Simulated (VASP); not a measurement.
VASP runs on ZrS3 (space group P2_1/m) share one base input (LDA (Ceperley-Alder, Perdew-Zunger), plane waves, VASP's LDA PAW potentials (set 64)) and change the settings named in each case.

KPOINTS:
```
K-points
0
Gamma
  4 5 2
0 0 0
```

File POSCAR:
```
ZrS3
1
    5.2634070000     0.0000000000     0.0000000000
    0.0000000000     3.7115070000     0.0000000000
   -1.2077010000     0.0000000000     9.2703990000
Zr S
2 6
Direct
  0.2847600000   0.7500000000   0.6517900000
  0.7152400000   0.2500000000   0.3482100000
  0.8742600000   0.7500000000   0.1759100000
  0.1257400000   0.2500000000   0.8240900000
  0.2378600000   0.2500000000   0.4472100000
  0.7621400000   0.7500000000   0.5527900000
  0.5233800000   0.2500000000   0.8238100000
  0.4766200000   0.7500000000   0.1761900000
```

INCAR:
```
! general
SYSTEM  = ZrS3
PREC    = Accurate
ENCUT   = 300   ! plane-wave cut-off (eV)
LREAL   = .False.
LASPH   = .True.   ! aspherical one-centre terms

! electronic loop
EDIFF   = 1E-6
NELM    = 100   ! most electronic steps
ALGO    = Normal   ! blocked Davidson
LMAXMIX = 4

! smearing
ISMEAR  = 0   ! Gaussian
SIGMA   = 0.01

! ions
ISIF    = 2

! output
LWAVE   = .False.
LCHARG  = .False.
```

POTCAR, in this order: Zr_sv S (LDA.64 set). Program: vasp_std.

```csv
change,E(σ→0) (eV/atom),pressure (GPa),largest force (eV/Å)
base run,-7.0762,-8.51,0.796
"GGA = PS, POTCAR Zr_sv S (PBE.64 set)",-6.8088,-6.58,0.660
"GGA_COMPAT = .FALSE., LNONCOLLINEAR = .TRUE., LSORBIT = .TRUE., MAGMOM = 0.0 0.0 0.0 0.0 0.0 0.0 0.0 0.0 0.0 0.0 0.0 0.0 0.0 0.0 0.0 0.0 0.0 0.0 0.0 0.0 0.0 0.0 0.0 0.0, program vasp_ncl",-7.0947,-8.51,0.796
KPOINTS 3×4×2 Γ-centred mesh,-7.0757,-8.50,0.741
"LDAU = .TRUE., LDAUJ = 0 0, LDAUL = 2 -1, LDAUTYPE = 2, LDAUU = 6.0 0",-6.2089,-4.33,0.262
```
 Energies of different potentials or functionals have different zeros.  At 300 eV the pressure can carry a Pulay error.

Left out are runs that ran out of time, are held back, or changed the cell or the kind of run, fixed moments of cells without a moment, rows past the twelfth, gaps on odd meshes, pressures of charged cells and columns that move by less than the noise.

The structure comes from a computed database's ZrS3 entry; how it stands against other phases isn't given here. The cell was not relaxed at this level, forces remain on its atoms, its lattice was scaled by up to 2.5 %.
